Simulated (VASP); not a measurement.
Computed with RPBE GGA, VASP's PBE PAW potentials (set 64) (plane waves; VASP).

A VASP calculation is set up with these files.

**INCAR**
```
ALGO=All
EDIFF=1E-6
ENCUT=520
GGA=RP
ISMEAR=0
ISPIN=2
ISYM=0
LASPH=T
LCHARG=F
LMAXMIX=4
LORBIT=10
LREAL=F
LWAVE=F
MAGMOM=3
NELM=200
NUPDOWN=3
PREC=Normal
SIGMA=0.01
SYSTEM=Sb atom
```

File KPOINTS:
```
Automatic mesh
0
gamma
1 1 1
0 0 0
```

POSCAR:
```
Sb atom
1
   12.0000000000     0.0000000000     0.0000000000
    0.0000000000    12.5000000000     0.0000000000
    0.0000000000     0.0000000000    13.0000000000
Sb
1
Direct
  0.0000000000   0.0000000000   0.0000000000
```

POTCAR, in this order: Sb (PBE.64 set). Program: vasp_gam. Read from the step before: WAVECAR.

Output

File OSZICAR:
```
       N       E                     dE             d eps       ncg     rms           ort
SDA:   1    -0.152280094126E+01   -0.15228E+01    0.00000E+00     8   0.701E-02   0.000E+00
CGA:   2    -0.152494421825E+01   -0.21433E-02   -0.21465E-02     8   0.100E-02  -0.321E-04
CGA:   3    -0.152528171386E+01   -0.33750E-03   -0.33822E-03     8   0.194E-03  -0.427E-05
CGA:   4    -0.152535291747E+01   -0.71204E-04   -0.70613E-04     8   0.429E-04   0.413E-05
CGA:   5    -0.152536963879E+01   -0.16721E-04   -0.16550E-04     8   0.912E-05   0.118E-05
CGA:   6    -0.152537404911E+01   -0.44103E-05   -0.47264E-05     8   0.263E-05  -0.125E-05
CGA:   7    -0.152537488534E+01   -0.83624E-06   -0.87502E-06     8   0.518E-06  -0.359E-06
   1 F= -.15253749E+01 E0= -.15253749E+01  d E =-.173595E-20  mag=     3.0000
```

File OUTCAR:
```
------------------------ aborting loop because EDIFF is reached ----------------------------------------
  FORCE on cell =-STRESS in cart. coord.  units (eV):
  Direction    XX          YY          ZZ          XY          YZ          ZX
  --------------------------------------------------------------------------------------
  Total        0.0004733      0.0003972     -0.0002221      0.0000000      0.0000000      0.0000000
  in kB        0.0003889      0.0003263     -0.0001824      0.0000000      0.0000000      0.0000000
  external PRESSURE =       0.0001776 kB  Pullay stress =       0.0000000 kB
  volume of cell :     1950.00
      direct lattice vectors                 reciprocal lattice vectors
    12.000000000  0.000000000  0.000000000     0.083333333  0.000000000  0.000000000
     0.000000000 12.500000000  0.000000000     0.000000000  0.080000000  0.000000000
     0.000000000  0.000000000 13.000000000     0.000000000  0.000000000  0.076923077
 POSITION                                       TOTAL-FORCE (eV/Angst)
 -----------------------------------------------------------------------------------
      0.00000      0.00000      0.00000         0.000000     -0.000000     -0.000000
 -----------------------------------------------------------------------------------
    total drift:                                0.000000     -0.000000     -0.000000
  FREE ENERGIE OF THE ION-ELECTRON SYSTEM (eV)
  ---------------------------------------------------
  free  energy   TOTEN  =        -1.5253748853 eV

  energy  without entropy=       -1.5253748853  energy(sigma->0) =       -1.52537489

 total charge

# of ion       s       p       d       tot
------------------------------------------
    1        1.236   1.075   0.000   2.311

 magnetization (x)

# of ion       s       p       d       tot
------------------------------------------
    1       -0.005   1.075  -0.000   1.070
```
(Selected blocks of OUTCAR.)

### OUTCAR
```
 val. band max:       -5.2647575146   @ k =   0.0000   0.0000   0.0000

 cond. band min:      -3.2564998907   @ k =   0.0000   0.0000   0.0000


 Fermi energy:        -5.1798279653

 spin component 1

 k-point     1 :       0.0000    0.0000    0.0000
  band No.  band energies     occupation
      1     -13.1980      1.00000
      2      -5.2648      1.00000
      3      -5.2648      1.00000
      4      -5.2648      1.00000
      5      -0.6198      0.00000
      6       0.4955      0.00000
      7       0.5323      0.00000
      8       0.5521      0.00000

 Fermi energy:       -11.1804774247

 spin component 2

 k-point     1 :       0.0000    0.0000    0.0000
  band No.  band energies     occupation
      1     -11.2474      1.00000
      2      -3.2565      0.00000
      3      -3.2564      0.00000
      4      -3.2562      0.00000
      5       0.0394      0.00000
      6       0.9393      0.00000
      7       1.0240      0.00000
      8       1.0480      0.00000
```

The three p electrons have parallel spins, as in the ground state of the free antimony atom. Unless said otherwise, spin-orbit coupling is left out, though it shifts the bands of the heavy elements here.

The cell is a free atom in a box.
